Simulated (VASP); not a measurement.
```
Mg53Si27
1.0
    0.00000     9.54072     9.54072
    9.54072     0.00000     9.54072
    9.54072     9.54072     0.00000
Mg Si
53 27
Direct
  0.08333   0.08333   0.08333
  0.25000   0.25000   0.25000
  0.08333   0.08333   0.41667
  0.25000   0.25000   0.58333
  0.08333   0.08333   0.75000
  0.25000   0.25000   0.91667
  0.08333   0.41667   0.08333
  0.25000   0.58333   0.25000
  0.08333   0.41667   0.41667
  0.08510   0.41060   0.75161
  0.25000   0.58333   0.91667
  0.08333   0.75000   0.08333
  0.25000   0.91667   0.25000
  0.08489   0.75006   0.42004
  0.25000   0.91667   0.58333
  0.08416   0.74543   0.75153
  0.25000   0.91667   0.91667
  0.41667   0.08333   0.08333
  0.58333   0.25000   0.25000
  0.41667   0.08333   0.41667
  0.58333   0.25000   0.58333
  0.41667   0.08333   0.75000
  0.58333   0.25000   0.91667
  0.41667   0.41667   0.08333
  0.58333   0.58333   0.25000
  0.41345   0.42254   0.41476
  0.58333   0.58333   0.58333
  0.41895   0.41601   0.74660
  0.58333   0.58333   0.91667
  0.41667   0.75000   0.08333
  0.58333   0.91667   0.25000
  0.41977   0.75037   0.41734
  0.58333   0.91667   0.58333
  0.41667   0.75000   0.75000
  0.58333   0.91667   0.91667
  0.75000   0.08333   0.08333
  0.91667   0.25000   0.25000
  0.75000   0.08333   0.41667
  0.91667   0.25000   0.58333
  0.75000   0.08333   0.75000
  0.91667   0.25000   0.91667
  0.75000   0.41667   0.08333
  0.91667   0.58333   0.25000
  0.75000   0.41667   0.41667
  0.91667   0.58333   0.58333
  0.75000   0.41667   0.75000
  0.91667   0.58333   0.91667
  0.75000   0.75000   0.08333
  0.91667   0.91667   0.25000
  0.75000   0.75000   0.41667
  0.91667   0.91667   0.58333
  0.75000   0.75000   0.75000
  0.91667   0.91667   0.91667
  0.00000   0.00000   0.00000
  0.00000   0.00000   0.33333
  0.00000   0.00000   0.66667
  0.00000   0.33333   0.00000
  0.00000   0.33333   0.33333
  0.00000   0.33333   0.66667
  0.00000   0.66667   0.00000
  0.00000   0.66667   0.33333
  0.99971   0.67117   0.66640
  0.33333   0.00000   0.00000
  0.33333   0.00000   0.33333
  0.33333   0.00000   0.66667
  0.33333   0.33333   0.00000
  0.33333   0.33333   0.33333
  0.33430   0.32840   0.67033
  0.33333   0.66667   0.00000
  0.33300   0.66410   0.33579
  0.33285   0.67189   0.66359
  0.66667   0.00000   0.00000
  0.66667   0.00000   0.33333
  0.66667   0.00000   0.66667
  0.66667   0.33333   0.00000
  0.66667   0.33333   0.33333
  0.66667   0.33333   0.66667
  0.66667   0.66667   0.00000
  0.66667   0.66667   0.33333
  0.66667   0.66667   0.66667
```
Cell charge +1.

All values below come from PBE GGA, VASP's PBE PAW potentials (set 64) (plane waves; VASP 6.6.1). Settings: PREC = Normal, LREAL = Auto, ISYM = 0, NELECT = 213.0, EDIFF = 1E-5, 400 eV cut-off, 1×1×1 Γ-centred mesh, Gaussian smearing of 0.050 eV, potentials Mg Si. The cell's moment is fixed (NUPDOWN = 1).

The cell is charged, with a uniform compensating background. The supercell is sampled at Γ alone, which is coarse: total energies, pressure and levels can be off, energies of defects by several tenths of an eV. The run has a spin-polarised start.

### Question
The ions are relaxed. Predict the relaxed structure.

### Answer

```
Mg53Si27
1.0
    0.00000     9.54072     9.54072
    9.54072     0.00000     9.54072
    9.54072     9.54072     0.00000
Mg Si
53 27
Direct
  0.08324   0.08353   0.08397
  0.24966   0.25052   0.24984
  0.08366   0.08231   0.41713
  0.25146   0.24895   0.58484
  0.08323   0.08358   0.74942
  0.25156   0.24893   0.91462
  0.08372   0.41697   0.08220
  0.25166   0.58506   0.24939
  0.08365   0.41710   0.41712
  0.09269   0.42576   0.74099
  0.25162   0.58494   0.91447
  0.08330   0.74912   0.08388
  0.25140   0.91480   0.24932
  0.09266   0.74061   0.42612
  0.25163   0.91446   0.58479
  0.09275   0.74098   0.74063
  0.24933   0.91675   0.91700
  0.41610   0.08380   0.08361
  0.58125   0.25200   0.25191
  0.41597   0.08393   0.41650
  0.58122   0.24890   0.58496
  0.41729   0.08133   0.75074
  0.58151   0.25206   0.91458
  0.41582   0.41687   0.08374
  0.58122   0.58486   0.24942
  0.40755   0.42574   0.42604
  0.58157   0.58472   0.58470
  0.40720   0.42597   0.74070
  0.58347   0.58278   0.91692
  0.41727   0.75051   0.08179
  0.58180   0.91491   0.25165
  0.40766   0.74116   0.42574
  0.58360   0.91695   0.58259
  0.41740   0.75061   0.75051
  0.58351   0.91672   0.91709
  0.75006   0.08334   0.08336
  0.91675   0.25010   0.25022
  0.75052   0.08376   0.41663
  0.91694   0.24997   0.58291
  0.75049   0.08373   0.74914
  0.91847   0.25176   0.91496
  0.75027   0.41657   0.08385
  0.91720   0.58286   0.25014
  0.74910   0.41703   0.41688
  0.91598   0.58450   0.58507
  0.75050   0.41659   0.74923
  0.91590   0.58442   0.91495
  0.75069   0.74909   0.08366
  0.91878   0.91478   0.25200
  0.75078   0.74925   0.41665
  0.91595   0.91403   0.58518
  0.74831   0.75049   0.75079
  0.91868   0.91459   0.91487
  0.00014   0.99980   0.00014
  0.00103   0.99835   0.33460
  0.00112   0.99838   0.66629
  0.00104   0.33387   0.99872
  0.00014   0.33337   0.33324
  0.00097   0.33408   0.66643
  0.00124   0.66609   0.99844
  0.00128   0.66622   0.33451
  0.98740   0.67069   0.67126
  0.33290   0.00015   0.00061
  0.33301   0.99890   0.33415
  0.33294   0.00027   0.66635
  0.33282   0.33442   0.99843
  0.33261   0.33466   0.33429
  0.33748   0.32022   0.67120
  0.33289   0.66646   0.00049
  0.33761   0.67083   0.32122
  0.33797   0.67087   0.67064
  0.66679   0.99998   0.99977
  0.66684   0.00006   0.33337
  0.66716   0.00018   0.66637
  0.66656   0.33358   0.99989
  0.66499   0.33440   0.33443
  0.66520   0.33437   0.66602
  0.66713   0.66612   0.00054
  0.66561   0.66636   0.33417
  0.66733   0.66618   0.66636
```
Cell charge +1. The cell ends with 1.00 μB, on the first 30 sites 0.00 0.00 0.00 0.00 0.00 0.00 0.00 0.00 0.00 0.00 0.00 0.00 0.00 0.00 0.00 0.00 0.00 0.00 0.00 0.00 0.00 0.00 0.00 0.00 0.00 0.00 0.00 0.00 0.00 0.00 μB.

### Question
How much energy does the relaxation gain?

### Answer
The energy (σ→0) changes by -5.0 meV/atom, in 8 ionic steps.

The cell is a supercell of antifluorite Mg2Si with one Mg vacancy, charge +1. The lattice was held fixed.
